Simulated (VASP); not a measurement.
Method: PBE GGA, VASP's PBE PAW potentials (set 64) (plane waves; VASP).

VASP ran on this input.

File KPOINTS:
```
Automatic mesh
0
Gamma
  6 6 6
0 0 0
```

**INCAR**
```
SYSTEM = NiPt3
PREC = Accurate
ENCUT = 520
EDIFF = 1E-6
NELM = 100
ALGO = Normal
LREAL = .FALSE.
LASPH = .TRUE.
ISMEAR = 1
SIGMA = 0.1
GGA = PE
LMAXMIX = 6
ISPIN = 2
LORBIT = 10
LWAVE = .FALSE.
LCHARG = .FALSE.
ISIF = 2
```

POSCAR:
```
NiPt3
1
    3.8550400000     0.0000000000     0.0000000000
    0.0000000000     3.8550400000     0.0000000000
    0.0000000000     0.0000000000     3.8550400000
Ni Pt
1 3
Direct
  0.0000000000   0.0000000000   0.0000000000
  0.0000000000   0.5000000000   0.5000000000
  0.5000000000   0.0000000000   0.5000000000
  0.5000000000   0.5000000000   0.0000000000
```

POTCAR, in this order: Ni Pt (PBE.64 set). Program: vasp_std. The INCAR's line for the spin-polarised start is left out here.

The run has a spin-polarised start.

### Question
Estimate the energy per atom (σ→0), cell moment, pressure.

### Answer

The energy per atom (σ→0) comes out as -6.001 eV/atom and the cell moment is 0.89 μB. The pressure is 3.66 GPa.

File OSZICAR:
```
...
DAV:  12    -0.240086790053E+02    0.98238E-02   -0.46541E-03  2734   0.144E+00    0.107E+00
DAV:  13    -0.240079653094E+02    0.71370E-03   -0.49076E-04  2740   0.222E-01    0.910E-01
DAV:  14    -0.240063226513E+02    0.16427E-02   -0.98115E-04  2768   0.584E-01    0.438E-01
DAV:  15    -0.240058885446E+02    0.43411E-03   -0.48746E-04  2983   0.345E-01    0.153E-01
DAV:  16    -0.240058259233E+02    0.62621E-04   -0.99224E-05  2964   0.142E-01    0.375E-02
DAV:  17    -0.240058232626E+02    0.26607E-05   -0.11724E-05  2559   0.656E-02    0.680E-03
DAV:  18    -0.240058232693E+02   -0.67121E-08   -0.10667E-06  1067   0.135E-02
   1 F= -.24005823E+02 E0= -.24004689E+02  d E =-.340144E-02  mag=     0.8928
```

The structure comes from a computed database's NiPt3 entry (Pm-3m); how it stands against other phases isn't given here. The cell was not relaxed at this level.
